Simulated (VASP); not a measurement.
VASP runs on HfO2 (space group P4_2/nmc) share one base input (PBE GGA, plane waves, VASP's PBE PAW potentials (set 64)) and change the settings named in each case.

INCAR:
```
SYSTEM = HfO2
PREC = Accurate; ENCUT = 400; LREAL = F
LASPH = T
EDIFF = 1E-6; NELM = 100; ALGO = Normal
LMAXMIX = 6
ISMEAR = -1; SIGMA = 0.01
GGA = PE
ISIF = 2
LWAVE = F; LCHARG = F
```

File KPOINTS:
```
Automatic mesh
0
Gamma
8 8 5
0 0 0
```

POSCAR:
```
HfO2
1
    3.5249300000     0.0000000000     0.0000000000
    0.0000000000     3.5249300000     0.0000000000
    0.0000000000     0.0000000000     5.1237620000
Hf O
2 4
Direct
  0.5000000000   0.5000000000   0.5000000000
  0.0000000000   0.0000000000   0.0000000000
  0.0000000000   0.5000000000   0.6972100000
  0.0000000000   0.5000000000   0.1972100000
  0.5000000000   0.0000000000   0.8027900000
  0.5000000000   0.0000000000   0.3027900000
```

POTCAR, in this order: Hf_pv O (PBE.64 set). Program: vasp_std.

```
change                                                                                                                                                              E (eV/atom)  P (GPa)  largest force (eV/Å)  gap on the mesh (eV)
------------------------------------------------------------------------------------------------------------------------------------------------------------------  -----------  -------  --------------------  --------------------
base run                                                                                                                                                               -10.1034     8.43                 0.255                  4.86
GGA removed, POTCAR Hf_pv O (LDA.64 set)                                                                                                                               -11.0532    -6.03                 0.153                  4.66
GGA_COMPAT = .FALSE., LNONCOLLINEAR = .TRUE., LSORBIT = .TRUE., MAGMOM = 0.0 0.0 0.0 0.0 0.0 0.0 0.0 0.0 0.0 0.0 0.0 0.0 0.0 0.0 0.0 0.0 0.0 0.0, program vasp_ncl     -10.3119     8.47                 0.242                  4.82
KPOINTS 2×2×1 Γ-centred mesh                                                                                                                                            -9.9425    10.61                 0.066                  4.87
LDAU = .TRUE., LDAUJ = 0 0, LDAUL = 2 -1, LDAUTYPE = 2, LDAUU = 5.0 0                                                                                                   -9.0779    25.30                 1.050                  5.41
```
 Energies of different potentials or functionals have different zeros.

The structure comes from a computed database's HfO2 entry; how it stands against other phases isn't given here. The cell was not relaxed at this level.
